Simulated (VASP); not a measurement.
Data:

```
CELL_PARAMETERS angstrom
      1.74302    -3.01900     0.00000
      1.74302     3.01900     0.00000
      0.00000     0.00000     5.82711
ATOMIC_POSITIONS crystal
  Ti 0.00000 0.00000 0.00000
  S  0.33333 0.66667 0.25000
  S  0.66667 0.33333 0.75000
```

Level of theory: PBE GGA, VASP's PBE PAW potentials (set 64) (plane waves; VASP). Numerical set-up: 300 eV cut-off, 7×7×4 Γ-centred mesh, Fermi-Dirac smearing of 0.10 eV, potentials Ti_sv S.

At this cut-off the stress carries a Pulay error, which pulls relaxed volumes low.

**Question.** Give the stress tensor in GPa (positive for a compressed cell).

**Answer.** 
```
-5.77   0.00   0.00
 0.00  -5.77   0.00
 0.00   0.00  -4.75
```
The pressure is its mean diagonal, -5.43 GPa.

The structure is a typed TiS2 crystal (P-3m1). The cell was not relaxed at this level.
